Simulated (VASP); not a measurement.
VASP runs on BP (zinc blende) share one base input (PBE GGA, plane waves, VASP's PBE PAW potentials (set 64)) and change the settings named in each case.

**KPOINTS**
```
Automatic
0
G
9 9 9
```

POSCAR:
```
BP
1
    0.0000000000     2.2700000000     2.2700000000
    2.2700000000     0.0000000000     2.2700000000
    2.2700000000     2.2700000000     0.0000000000
B P
1 1
Direct
  0.0000000000   0.0000000000   0.0000000000
  0.2500000000   0.2500000000   0.2500000000
```

INCAR:
```
PREC  =  Accurate
EDIFF  =  1E-6
GGA  =  PE   ! PBE
ENCUT  =  520   ! plane-wave cut-off (eV)
LCHARG  =  .FALSE.
SYSTEM  =  BP
LASPH  =  .TRUE.
NELM  =  100   ! most electronic steps
LREAL  =  .FALSE.   ! projection in real space or not
ISIF  =  2
ALGO  =  Normal   ! blocked Davidson
ISMEAR  =  0
LWAVE  =  .FALSE.
SIGMA  =  0.05   ! width (eV)
```

POTCAR, in this order: B P (PBE.64 set). Program: vasp_std.

| change | E (eV/atom) | P (GPa) | electronic steps |
|---|---|---|---|
| base run | -6.4651 | 0.68 | 12 |
| EDIFF = 1E-2 | -6.4648 | 0.57 | 8 |
| EDIFF = 1E-3 | -6.4650 | 0.47 | 9 |
| EDIFF = 1E-4 | -6.4651 | 0.72 | 11 |
| EDIFF = 1E-5 | -6.4651 | 0.68 | 12 |
| EDIFF = 1E-8 | -6.4651 | 0.69 | 16 |

The compound is BP in the zinc blende structure. The cell was not relaxed at this level.
